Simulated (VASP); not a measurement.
Data:

```
CELL_PARAMETERS angstrom
      5.27373     0.00000     0.00000
      0.00000     5.27373     0.00000
      0.00000     0.00000     5.27373
ATOMIC_POSITIONS crystal
  K  0.50000 0.00000 0.00000
  K  0.00000 0.50000 0.00000
  K  0.00000 0.00000 0.50000
  I  0.50000 0.50000 0.50000
  O  0.00000 0.00000 0.00000
```

Computed with PBEsol GGA, VASP's PBE PAW potentials (set 64) (plane waves; VASP 6.6.1). Numerical set-up: 520 eV cut-off, 8×8×8 Γ-centred mesh, Gaussian smearing of 0.010 eV, potentials K_sv I O.

Problem. Give the direction-averaged independent-particle dielectric function (no local fields, no excitons; a broadening of 0.1 eV leaves a tail below the gap, and fine structure carries the noise of the k-mesh).

Solution. 
```
ħω (eV)     ε₁    ε₂
-------  -----  ----
0.00      3.58  0.00
0.30      3.59  0.01
0.60      3.64  0.03
1.00      3.81  0.15
1.30      3.85  0.39
1.60      3.66  0.55
2.00      3.61  0.43
2.30      3.61  0.51
2.60      3.73  0.43
3.00      3.88  0.43
3.30      4.07  0.66
3.60      4.21  0.95
4.00      4.18  1.49
4.30      3.70  1.49
4.60      4.18  1.56
5.00      4.14  2.09
5.30      3.97  2.27
5.60      3.81  2.57
6.00      3.60  3.41
6.30      3.32  3.29
6.60      3.09  3.70
7.00      2.79  4.90
7.30      0.70  4.39
7.60      0.90  3.31
8.00      0.81  3.56
8.30      0.00  3.84
8.60     -1.08  2.46
9.00     -0.44  1.38
9.30      0.00  1.27
9.60      0.27  1.05
10.00     0.50  0.92
10.30     0.77  1.00
10.60     0.89  1.12
11.00     0.79  1.13
11.30     0.53  1.41
11.60     0.50  0.80
12.00     0.89  0.80
12.30     0.82  1.19
12.60     0.39  0.95
13.00     0.64  0.52
```
ε₂ peaks at 7.1 eV (height 5.1), 8.3 eV (height 3.8); ε₁(0) averages 3.58, so the electronic refractive index below the gap tends to √3.58 = 1.89.

The structure comes from a computed database's K3IO entry (Pm-3m); how it stands against other phases isn't given here. It was relaxed first.
